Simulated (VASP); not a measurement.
A convergence study with VASP on MgO (rock salt): a few settings are varied, all else stays as given below, so the limit is that of these other settings.

```xyz
2
Lattice="0.0000 2.1050 2.1050 2.1050 0.0000 2.1050 2.1050 2.1050 0.0000" Properties=species:S:1:pos:R:3 pbc="T T T"
Mg     0.0000     0.0000     0.0000
O      2.1050     2.1050     2.1050
```

These are PBE GGA, VASP's PBE PAW potentials (set 64) (plane waves; VASP) values and carry that method's errors. The last row used: 700 eV cut-off, 18×18×18 Γ-centred mesh, second-order Methfessel-Paxton smearing of 0.40 eV, potentials Mg O.

Gaps are read on the run's mesh, which can miss a band edge.

| setting | E (eV/atom) | pressure (GPa) | gap on the mesh (eV) | irreducible k-points |
|---|---|---|---|---|
| ISMEAR = -1, SIGMA = 0.01, 6×6×6 mesh | -5.9558 | 3.88 | 4.743 | 16 |
| ISMEAR = -1, SIGMA = 0.1, 6×6×6 mesh | -5.9558 | 3.88 | 4.743 | 16 |
| ISMEAR = 0, SIGMA = 0.01, 6×6×6 mesh | -5.9558 | 3.88 | 4.743 | 16 |
| ISMEAR = 0, SIGMA = 0.2, 6×6×6 mesh | -5.9558 | 3.88 | 4.743 | 16 |
| ISMEAR = 1, SIGMA = 0.05, 6×6×6 mesh | -5.9557 | 3.88 | 4.743 | 16 |
| ISMEAR = 1, SIGMA = 0.2, 6×6×6 mesh | -5.9558 | 3.86 | 4.743 | 16 |
| ISMEAR = 2, SIGMA = 0.05, 6×6×6 mesh | -5.9558 | 3.88 | 4.743 | 16 |
| ISMEAR = 2, SIGMA = 0.2, 6×6×6 mesh | -5.9558 | 3.88 | 4.743 | 16 |
| ISMEAR = -1, SIGMA = 0.01, 12×12×12 mesh | -5.9559 | 3.88 | 4.743 | 72 |
| ISMEAR = -1, SIGMA = 0.2, 12×12×12 mesh | -5.9559 | 3.88 | 4.743 | 72 |
| ISMEAR = 0, SIGMA = 0.01, 12×12×12 mesh | -5.9559 | 3.88 | 4.743 | 72 |
| ISMEAR = 0, SIGMA = 0.4, 12×12×12 mesh | -5.9559 | 3.88 | 4.743 | 72 |
| ISMEAR = 1, SIGMA = 0.05, 12×12×12 mesh | -5.9560 | 3.88 | 4.743 | 72 |
| ISMEAR = 1, SIGMA = 0.4, 12×12×12 mesh | -5.9561 | 3.76 | 4.745 | 72 |
| ISMEAR = 2, SIGMA = 0.05, 12×12×12 mesh | -5.9559 | 3.88 | 4.743 | 72 |
| ISMEAR = 2, SIGMA = 0.4, 12×12×12 mesh | -5.9558 | 3.85 | 4.743 | 72 |
| ISMEAR = -1, SIGMA = 0.05, 18×18×18 mesh | -5.9560 | 3.88 | 4.743 | 195 |
| ISMEAR = -1, SIGMA = 0.2, 18×18×18 mesh | -5.9560 | 3.88 | 4.743 | 195 |
| ISMEAR = 0, SIGMA = 0.1, 18×18×18 mesh | -5.9560 | 3.88 | 4.743 | 195 |
| ISMEAR = 0, SIGMA = 0.4, 18×18×18 mesh | -5.9560 | 3.88 | 4.743 | 195 |
| ISMEAR = 1, SIGMA = 0.1, 18×18×18 mesh | -5.9559 | 3.88 | 4.743 | 195 |
| ISMEAR = 1, SIGMA = 0.4, 18×18×18 mesh | -5.9560 | 3.76 | 4.745 | 195 |
| ISMEAR = 2, SIGMA = 0.1, 18×18×18 mesh | -5.9559 | 3.88 | 4.743 | 195 |
| ISMEAR = 2, SIGMA = 0.4, 18×18×18 mesh | -5.9558 | 3.85 | 4.743 | 195 |

Left out are rungs that failed or repeat a setting and relaxations that didn't move; long series are thinned to 24 rows.

The compound is MgO in the rock salt structure. The cell was not relaxed at this level.
